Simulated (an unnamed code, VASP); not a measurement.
## NbB2 (NbB2 strained to the junction's net): VASP beside the unnamed code

One calculation is typed for both programs; each brings its own data sets. How far apart do they land? The structure shown is the end of the unnamed-code relaxation below.

Program: the unnamed code. Level of theory: plane waves, with VASP 6.6.1 beside it; PBE. Results are calculated unless marked as measured.

## 1. Set-up

It takes space group P6/mmm (No. 191, hexagonal). Conventional cell: a = 3.120 Å, b = 3.120 Å, c = 3.321 Å, α = 90.00°, β = 90.00°, γ = 120.00°. Nb has 12 B at 2.45 Å nearest. Nearest to B lie 3 B at 1.80 Å and 6 Nb at 2.45 Å. Farther neighbours are not listed.

## 2. The unnamed code: relaxation, PBE

The unnamed code runs on its default PAW (the set named soft_2) files.

This run makes the geometry at which the two programs are then compared.

File input.yaml:

```yaml
crystal:
  lattice:
    - [3.12, 0.0, 0.0]
    - [-1.56, 2.7019992598, 0.0]
    - [0.0, 0.0, 3.3125273312]
  atoms:
    - { symbol: Nb, position: [0.0, 0.0, 0.0] }
    - { symbol: B, position: [0.3333333333, 0.6666666667, 0.5] }
    - { symbol: B, position: [0.6666666667, 0.3333333333, 0.5] }
kpoints:
  mp_grid: { grid: [12, 12, 9] }
scf:
  occupations: { method: fermi_dirac, width: 0.1 }
  max_iter: 150
hamiltonian:
  xc: pbe
relax:
  f_tol: 0.01
  max_steps: 40
  cell: { fix: [a, b, angles] }
```

On the command line:

```bash
dft run input.yaml --threads 4 --pin off --max-ram 10240MiB --backend cpu --events-out ev --progress --plain --runs-dir out
```

Numbers of over 12 decimals in the logs are rounded to 6 here.

What it wrote:

```text
Engine: dft, aarch64-unknown-linux-gnu
Pseudopotentials: kind: paw
Pseudopotential: Nb, paw, valence charge 13, recommended cutoff 420 eV (normal), Nb.paw
Pseudopotential: B, paw, valence charge 3, recommended cutoff 420 eV (normal), B.paw
Functional definition: PBE
  parameter kappa = 0.804
  parameter beta = 0.066725
  exchange = pbe_x(kappa = kappa, mu = beta*pi^2/3)
  correlation = pbe_c(beta = beta)
Crystal: 3 atoms, lattice volume = 27.925 Å³
Basis set: ecut = 420 eV, 551 PW (Γ), exchange–correlation on 48×48×48 points (8 copies of the dense FFT grid, shifted against one another)
Bands: 14, of which v1, the nominal top of the filled ones, is band 10 counted from 1 (9 counted from 0)
Symmetry: 24 space group operations
Space group: P6/mmm (ITA 191), of the structure as read, at distance tolerance 3.0e-5 Å
k-points: 95 of 1296
Non-local potential: Nb, projectors of the file, l = 0: 3, l = 1: 2, l = 2: 2, l = 3: 1
Non-local potential: B, projectors of the file, l = 0: 2, l = 1: 2, l = 2: 1
PAW form: soft (Blöchl's): semilocal exchange-correlation on the pseudo side does not see the compensation charge
PAW one-centre angular grid: Nb, 590 points (default); XC on 64 Gauss nodes
PAW one-centre angular grid: B, 110 points (default); XC on 64 Gauss nodes
Initial density: superposition of atomic densities (neutral atoms: chi_scale 0, normalization atom), corrected by the library's trained network
Initial wavefunctions: pseudopotential atomic-orbital guess
Functional: x = pbe(κ = 0.804, μ = 0.219515), c = pbe(β = 0.066725)
SCF iter   1: F=—  HF=-4866.322693 eV  |F-HF|=—  |Δ(HF+E_count)|=         —  Δρ=1.39e-3  dr2=2.92e-4  ethr=1.77e-3  ⟨swp⟩=5.1  Hψ=7081  notcnv=0
preconditioner: auto → none  [metal: Δε(μ)=0.041 eV  Ē_g=9.277 eV  σ=0.100 eV  W_gap=0.10  n_scr=8 (ndim 8)  ℏωp=23.3 eV  f_vac=0.000  D(μ)=1.07/eV (n_scr^D=8)  sad-step TF]
SCF iter   2: F=—  HF=-4866.322461 eV  |F-HF|=—  |Δ(HF+E_count)|=   2.32e-4  Δρ=8.22e-4  dr2=1.33e-4  ethr=1.54e-6  ⟨swp⟩=2.0  Hψ=2449  notcnv=0
SCF iter   3: F=—  HF=-4866.322470 eV  |F-HF|=—  |Δ(HF+E_count)|=   8.72e-6  Δρ=2.82e-4  dr2=1.34e-5  ethr=7.03e-7  ⟨swp⟩=2.0  Hψ=2144  notcnv=0
SCF iter   4: F=—  HF=-4866.322465 eV  |F-HF|=—  |Δ(HF+E_count)|=   4.63e-6  Δρ=9.55e-5  dr2=1.21e-6  ethr=7.04e-8  ⟨swp⟩=2.2  Hψ=2148  notcnv=0
SCF iter   5: F=—  HF=-4866.322465 eV  |F-HF|=—  |Δ(HF+E_count)|=   4.03e-7  Δρ=3.30e-5  dr2=1.72e-7  ethr=6.37e-9  ⟨swp⟩=2.0  Hψ=2240  notcnv=0
SCF iter   6: F=-4866.322465 eV  HF=-4866.322465 eV  |F-HF|=1.08e-8  |Δ(HF+E_count)|=   7.29e-8  Δρ=1.07e-5  dr2=1.53e-8  ethr=5.26e-10  ⟨swp⟩=4.0  Hψ=3947  notcnv=0
SCF 1 converged in 6 iterations: F = -4866.322465 eV  dr2 = 1.53e-8
  greatest PAW one-centre occupation: 0.998 electrons in one spin orbital (limit 2), on the Nb atom at site 0 (counted from 0), in its partial waves of l = 0
relax step   1: F+E_penalty+E_count = -4866.32246455 eV  Δ(F+E_penalty+E_count) = +0.000e0 eV  max|allowed force component| = 4.009e-16 eV/Å  Δτ_max = 0.0000 Å  P = -0.856 GPa  Ω = 27.925 Å³  fix = [a, b, alpha, beta, gamma]  reactions: a -1.837, b -1.837 GPa  (6 SCF iters, dr2 threshold 1.00e-7 eV, accepted)
[...]
relax step   2: F+E_penalty+E_count = -4866.32256208 eV  Δ(F+E_penalty+E_count) = -9.754e-5 eV  max|allowed force component| = 4.934e-17 eV/Å  Δτ_max = 0.0000 Å  P = -1.754 GPa  Ω = 28.019 Å³  energy of the carried Pulay correction = -1.168e-4 eV  fix = [a, b, alpha, beta, gamma]  reactions: a -2.445, b -2.445 GPa  (6 SCF iters, dr2 threshold 3.00e-7 eV, accepted)
[...]
relax step   3: F+E_penalty+E_count = -4866.32261911 eV  Δ(F+E_penalty+E_count) = -5.703e-5 eV  max|allowed force component| = 4.441e-16 eV/Å  Δτ_max = 0.0000 Å  P = -1.530 GPa  Ω = 27.996 Å³  energy of the carried Pulay correction = -8.744e-5 eV  fix = [a, b, alpha, beta, gamma]  reactions: a -2.293, b -2.293 GPa  (6 SCF iters, dr2 threshold 3.00e-7 eV, accepted)
[...]
relax step   4: F+E_penalty+E_count = -4866.32272752 eV  Δ(F+E_penalty+E_count) = -1.084e-4 eV  max|allowed force component| = 4.009e-16 eV/Å  Δτ_max = 0.0000 Å  P = -1.525 GPa  Ω = 27.996 Å³  fix = [a, b, alpha, beta, gamma]  reactions: a -2.291, b -2.291 GPa  stress off target by 4.94e-3 GPa on what of the cell is left free  SCF on the basis re-selected at this cell (its energy is not comparable with the rows above)  (7 SCF iters)
basis re-selected at this cell: Δ(F+E_penalty+E_count) = -1.084e-4 eV, ΔP = +0.004 GPa vs the last step (what re-selecting the basis moved, of the pressure what is left beyond the Pulay correction that the steps carried, after the strain that the cell walked since its last selection, with what the two solves' SCF thresholds leave and, on support functions, any second-order correction that the steps lacked; it is no m [...]
SCF converged after 7 iterations
Free energy (F): -4866.322728 eV
Harris-Foulkes:  -4866.322728 eV  (|F-HF|=1.82e-12)
Internal energy: -4866.288760 eV  (E = F + TS)
E sigma→0 (E₀):  -4866.305744 eV
Entropy (-TS):   -0.033967 eV (-11.322 meV/atom)
Fermi energy:    18.246347 eV
--- Per-component energies (eV) ---
  E_band       = -23.000101
  E_kinetic    = 496.423417
  E_local      = -714.770935  (includes V_loc(G=0)·N_el)
  E_nonlocal   = 140.454409
  E_hartree    = 229.943279
  E_xc         = -242.302979
  E_vxc        = -292.672390  (∫ρ·V_xc dr)
  E_paw        = -3230.263591  (= ΣΔE_a)
  E_vpaw       = -112.321162  (= ΣTr[D̂ρ^β])
  E_aug_tail   = 0.000003  (compensation charges beyond the density's cutoff)
  E_ewald      = -1545.772362
  E_smearing   = -0.033967  (= −TS)
  E_closure    = 0.000000  (closes the sum)
  Σ components = -4866.322728   (vs F -4866.322728, Δ=0.00e0)
--- Forces (eV/Å), atoms counted from 1 ---
  atom   1  Nb    -0.00000000     0.00000000     0.00000000
  atom   2  B      0.00000000     0.00000000     0.00000000
  atom   3  B     -0.00000000    -0.00000000     0.00000000
  max |Σ_I F_I| component: 1.85e-17 eV/Å
--- Stress (GPa, compression-positive) ---
       -2.290682      -0.000000       0.000000
       -0.000000      -2.290682       0.000000
        0.000000       0.000000       0.004940
  P = ⅓ Tr σ = -1.5255 GPa (-15.255 kbar)
--- Relaxed structure (3 steps of the walk, 3 accepted, 1 SCFs on fresh bases) ---
  F+E_penalty+E_count = -4866.32272752 eV   max|allowed force component| = 4.009e-16 eV/Å   (the final SCF, on the basis selected at the relaxed cell)
  cell:  # Å, volume = 27.9958 Å³
    - [3.120000, 0, 0.0]
    - [-1.560000, 2.701999, 0.0]
    - [0.0, 0.0, 3.320880]
  atoms:
    - { symbol: Nb, position: [0, 0, 0.0] }
    - { symbol: B, position: [0.333333, 0.666667, 0.5] }
    - { symbol: B, position: [0.666667, 0.333333, 0.5] }
```

Wall time 2.9 s (4 threads of Arm Neoverse V2, shared host); peak memory 0.34 GiB.

## 3. VASP: single point, PBE

The same cell, functional, mesh and smearing now go to VASP, with its own data sets.

Lines of VASP's logs that name or quote its potential files are left out.

File INCAR:

```
ALGO     = Normal         # electronic algorithm
EDIFF    = 1E-6           # SCF threshold, eV
ENCUT    = 520            # plane-wave cutoff, eV
GGA      = PE             # functional
ISIF     = 2              # what is computed and relaxed
ISMEAR   = -1             # smearing method
LASPH    = True           # aspherical terms in the spheres
LCHARG   = False          # write CHGCAR
LREAL    = False          # projectors in reciprocal space
LWAVE    = False          # write WAVECAR
NBANDS   = 16             # bands
NELM     = 60             # most SCF steps
PREC     = Accurate       # precision mode
SIGMA    = 0.1            # smearing width, eV
```

File POSCAR:

```
NbB2
1.0
    3.1200000000      0.0000000000      0.0000000000
   -1.5600000000      2.7019992598      0.0000000000
    0.0000000000      0.0000000000      3.3208800256
Nb B
1 2
Direct
    0.0000000000      0.0000000000      0.0000000000
    0.3333333333      0.6666666667      0.5000000000
    0.6666666667      0.3333333333      0.5000000000
```

File KPOINTS:

```
k-points
0
Gamma
  12 12 9
```

PAW data sets: Nb_sv and B (PBE family, release 64).

On the command line:

```bash
mpirun -np 1 vasp_std > vasp.out
```

What it wrote:

```text
[banner, memory and clock lines left out]
POSCAR found type information on POSCAR NbB
 POSCAR found :  2 types and       3 ions
 LDA part: xc-table for (Slater+PW92), standard interpolation
 POSCAR, INCAR and KPOINTS ok, starting setup
 FFT: planning ... GRIDC
 FFT: planning ... GRID_SOFT
 FFT: planning ... GRID
 WAVECAR not read
 entering main loop
N       E                     dE             d eps       ncg     rms          rms(c)
DAV:   1     0.138879372403E+03    0.13888E+03   -0.98756E+03  3048   0.117E+03
DAV:   2    -0.232741150575E+02   -0.16215E+03   -0.15731E+03  3864   0.394E+02
DAV:   3    -0.289838142378E+02   -0.57097E+01   -0.56466E+01  4840   0.639E+01
DAV:   4    -0.291575351471E+02   -0.17372E+00   -0.17351E+00  3880   0.101E+01
DAV:   5    -0.291634044068E+02   -0.58693E-02   -0.58682E-02  4912   0.163E+00    0.116E+01
DAV:   6    -0.258175391472E+02    0.33459E+01   -0.13011E+01  4808   0.264E+01    0.274E+00
DAV:   7    -0.258433295410E+02   -0.25790E-01   -0.49242E-01  3640   0.601E+00    0.189E+00
DAV:   8    -0.258437436969E+02   -0.41416E-03   -0.53369E-02  5200   0.200E+00    0.266E-01
DAV:   9    -0.258431450520E+02    0.59864E-03   -0.68838E-03  4616   0.729E-01    0.133E-01
DAV:  10    -0.258430951861E+02    0.49866E-04   -0.47202E-04  3984   0.206E-01    0.462E-02
DAV:  11    -0.258430989123E+02   -0.37262E-05   -0.44455E-05  4400   0.693E-02    0.168E-02
DAV:  12    -0.258430988699E+02    0.42351E-07   -0.64938E-06  4152   0.206E-02
   1 F= -.25843099E+02 E0= -.25826118E+02  d E =-.339609E-01
```

From OUTCAR (step 3):

```text
 ion  position               nearest neighbor table
   1  0.000  0.000  0.000-   2 2.45   3 2.45   2 2.45   3 2.45   2 2.45   2 2.45   3 2.45   3 2.45
                             3 2.45   3 2.45   2 2.45   2 2.45
   2  0.333  0.667  0.500-   3 1.80   3 1.80   3 1.80   1 2.45   1 2.45   1 2.45   1 2.45   1 2.45
                             1 2.45
   3  0.667  0.333  0.500-   2 1.80   2 1.80   2 1.80   1 2.45   1 2.45   1 2.45   1 2.45   1 2.45
                             1 2.45

----------------------------------------------------------------------------------------

  volume of cell :      27.9958

  direct lattice vectors                    reciprocal lattice vectors
     3.120000000  0.000000000  0.000000000     0.320512821  0.185048163  0.000000000
    -1.560000000  2.701999260  0.000000000     0.000000000  0.370096326  0.000000000
     0.000000000  0.000000000  3.320880026     0.000000000  0.000000000  0.301125001

 Following reciprocal coordinates:
            Coordinates               Weight
  0.000000  0.000000  0.000000      1.000000
  0.083333  0.000000  0.000000      6.000000
  0.166667  0.000000  0.000000      6.000000
  0.250000  0.000000  0.000000      6.000000
  0.333333  0.000000  0.000000      6.000000
  0.416667  0.000000  0.000000      6.000000
  0.500000  0.000000  0.000000      3.000000
  0.083333  0.083333  0.000000      6.000000
  0.166667  0.083333  0.000000     12.000000
  0.250000  0.083333  0.000000     12.000000
  0.333333  0.083333  0.000000     12.000000
  0.416667  0.083333  0.000000     12.000000
  0.166667  0.166667  0.000000      6.000000
  0.250000  0.166667  0.000000     12.000000
  0.333333  0.166667  0.000000     12.000000
  0.416667  0.166667  0.000000      6.000000
  0.250000  0.250000  0.000000      6.000000
  0.333333  0.250000  0.000000     12.000000
  0.333333  0.333333  0.000000      2.000000
  0.000000  0.000000  0.111111      2.000000
  0.083333  0.000000  0.111111     12.000000
  0.166667  0.000000  0.111111     12.000000
[...]
10      11.7918      1.99446
     11      14.2717      0.00000
     12      15.2323      0.00000
     13      15.2927      0.00000
     14      18.8186      0.00000
     15      19.9966      0.00000
     16      20.7116      0.00000

 k-point    13 :       0.1667    0.1667    0.0000
  band No.  band energies     occupation
      1     -43.3619      2.00000
      2     -19.5695      2.00000
      3     -19.5011      2.00000
      4     -19.2961      2.00000
      5      -0.2767      2.00000
      6       5.5131      2.00000
      7       7.1806      2.00000
      8       7.9188      2.00000
      9       9.5221      2.00000
     10      12.1473      1.82279
     11      12.5872      0.22450
     12      14.6677      0.00000
     13      16.4975      0.00000
     14      17.9768      0.00000
     15      19.0546      0.00000
     16      20.1396      0.00000

 k-point    14 :       0.2500    0.1667    0.0000
  band No.  band energies     occupation
      1     -43.3441      2.00000
      2     -19.6865      2.00000
      3     -19.4750      2.00000
      4     -19.3637      2.00000
      5       0.5344      2.00000
      6       4.6600      2.00000
      7       6.4844      2.00000
      8       7.7265      2.00000
      9      10.0638      2.00000
     10      11.3471      1.99993
     11      12.3959      0.92276
     12      15.2734      0.00000
     13      17.0219      0.00000
     14      18.6192      0.00000
     15      19.2497      0.00000
     16      21.2654      0.00000

 k-point    15 :       0.3333    0.1667    0.0000
  band No.  band energies     occupation
      1     -43.3310      2.00000
      2     -19.7686      2.00000
      3     -19.4558      2.00000
      4     -19.4152      2.00000
      5       1.4890      2.00000
      6       3.6579      2.00000
      7       6.0338      2.00000
      8       7.6499      2.00000
      9      10.2106      2.00000
     10      10.7565      2.00000
     11      12.9936      0.00434
     12      15.2463      0.00000
     13      16.9242      0.00000
     14      19.6331      0.00000
     15      19.9090      0.00000
     16      21.1897      0.00000

 [... further k-points ...]

------------------------ aborting loop because EDIFF is reached ----------------------------------------

  FORCE on cell =-STRESS in cart. coord.  units (eV):
  Direction    XX          YY          ZZ          XY          YZ          ZX
  --------------------------------------------------------------------------------------
  augment    21.48943    21.48943    20.86236     0.00000     0.00000    -0.00000
  -------------------------------------------------------------------------------------
  Total       -0.4515751     -0.4515751     -0.0778090     -0.0000000      0.0000000      0.0000000
  in kB      -25.8432774    -25.8432774     -4.4529438     -0.0000000      0.0000000      0.0000000
  external PRESSURE =     -18.7131662 kB  Pullay stress =       0.0000000 kB

 VOLUME and BASIS-vectors are now :
 -----------------------------------------------------------------------------
  energy-cutoff  :      520.00
  volume of cell :       28.00
      direct lattice vectors                 reciprocal lattice vectors
     3.120000000  0.000000000  0.000000000     0.320512821  0.185048163  0.000000000
    -1.560000000  2.701999260  0.000000000     0.000000000  0.370096326  0.000000000
     0.000000000  0.000000000  3.320880026     0.000000000  0.000000000  0.301125001

 POSITION                                       TOTAL-FORCE (eV/Angst)
 -----------------------------------------------------------------------------------
      0.00000      0.00000      0.00000        -0.000000      0.000000     -0.000000
     -0.00000      1.80133      1.66044         0.000000      0.000000      0.000000
      1.56000      0.90067      1.66044        -0.000000     -0.000000     -0.000000
 -----------------------------------------------------------------------------------
    total drift:                               -0.000000      0.000000     -0.000000

  FREE ENERGIE OF THE ION-ELECTRON SYSTEM (eV)
  ---------------------------------------------------
  free  energy   TOTEN  =       -25.8430988699 eV

  energy  without entropy=      -25.8091379558  energy(sigma->0) =      -25.82611841

[... 9 further parts left out ...]
```

The run ends at a pressure of -1.87 GPa.

## 4. Side by side

Known differences besides the potentials themselves: the cutoff is 420 eV in the unnamed code and 520 eV in VASP; the unnamed code's pressure holds a Pulay correction, VASP's none. Total energies have different zeros and are not compared.

Compared:

```csv
quantity,unnamed code,VASP,difference
pressure (GPa),-1.53,-1.87,+0.35
```

## 5. Outcome

```
difference in pressure (single point, PBE) : 0.35 GPa
```

What this shows: The difference in pressure is 0.35 GPa (single point, PBE), within the 1 GPa picked in this series as the mark of a large difference. 1 further pair of this series is not shown here. How closely two codes agree says nothing of how well the functional describes the real material.

[Lines on the potential files, build, host, timing and source positions are cut from VASP's logs without a mark.]

[Logs are printed without paths, hosts, clocks, repeated set-up lines and the standing remarks that a program may print on its own settings, such as how far it seeks lower states.]

[Hosts, paths, dates, database ids (printed as entryN), source tags and the programs' standing remarks are cut or masked in the printed files.]

[VASP runs that did not converge can be left out without a line of their own.]
